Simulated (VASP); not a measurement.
Given:

```yaml
crystal:
  lattice:
    - [0.00000, 3.01646, 3.01646]
    - [3.01646, 0.00000, 3.01646]
    - [3.01646, 3.01646, 0.00000]
  atoms:
    - { symbol: Sn, position: [0.00000, 0.00000, 0.00000] }
    - { symbol: Sn, position: [0.25000, 0.25000, 0.25000] }
```

These are r2SCAN meta-GGA, VASP's PBE PAW potentials (set 64) (plane waves; VASP) values and carry that method's errors. Settings: 500 eV cut-off, 8×8×8 Γ-centred mesh, Gaussian smearing of 0.050 eV, potentials Sn_d.

What does the run give for the energy per atom (σ→0), pressure?

* **energy per atom (σ→0)**: -24.351 eV/atom
* **pressure**: 20.12 GPa

Total energies compare only between runs with the same potentials, cut-off and functional.

The compound is Sn in the diamond structure, grey tin, which is stable below 13 °C at ambient pressure only. At 20 GPa real tin takes denser structures, so this compressed cell is hypothetical. It was relaxed first under an external pressure of 20 GPa.
